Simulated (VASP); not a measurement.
A convergence study with VASP on Be (hcp): one setting is varied, all else stays as given below, so the limit is that of these other settings. The cell's lengths are 1 % over those of the tabulated start and one atom is moved, so it is off equilibrium.

```
CELL_PARAMETERS angstrom
      1.15645    -2.00303     0.00000
      1.15645     2.00303     0.00000
      0.00000     0.00000     3.61580
ATOMIC_POSITIONS crystal
  Be 0.33333 0.66667 0.25000
  Be 0.69287 0.35953 0.75000
```

The numbers are results of PBE GGA, VASP's PBE PAW potentials (set 64) (plane waves; VASP), not measurements. The tightest run used: 1000 eV cut-off, 20×20×11 Γ-centred mesh, first-order Methfessel-Paxton smearing of 0.10 eV, potentials Be.

```
setting      E (eV/atom)  pressure (GPa)  largest force (eV/Å)  plane waves
-----------  -----------  --------------  --------------------  -----------
ENCUT = 150      -3.6809          -10.25                 0.208           76
ENCUT = 200      -3.7353           -7.82                 0.201          116
ENCUT = 250      -3.7526           -6.24                 0.203          161
ENCUT = 300      -3.7534           -6.08                 0.203          214
ENCUT = 350      -3.7536           -6.12                 0.203          263
ENCUT = 400      -3.7542           -6.17                 0.203          315
```

Q: These are the cheaper rows. Estimate the results at ENCUT = 1000, and how far the last row shown lies from them.

A: 
```json
[
 {"quantity": "E (eV/atom)", "tightest run": "-3.7552", "last row shown is off by": "0.0010"},
 {"quantity": "pressure (GPa)", "tightest run": "-6.16", "last row shown is off by": "-0.01"},
 {"quantity": "largest force (eV/Å)", "tightest run": "0.203", "last row shown is off by": "0.000"}
]
```

Left out are rungs that failed or repeat a setting and relaxations that didn't move; long series are thinned to 24 rows.

The compound is Be in the hcp structure. The cell was not relaxed at this level, it is distorted from the ideal structure.
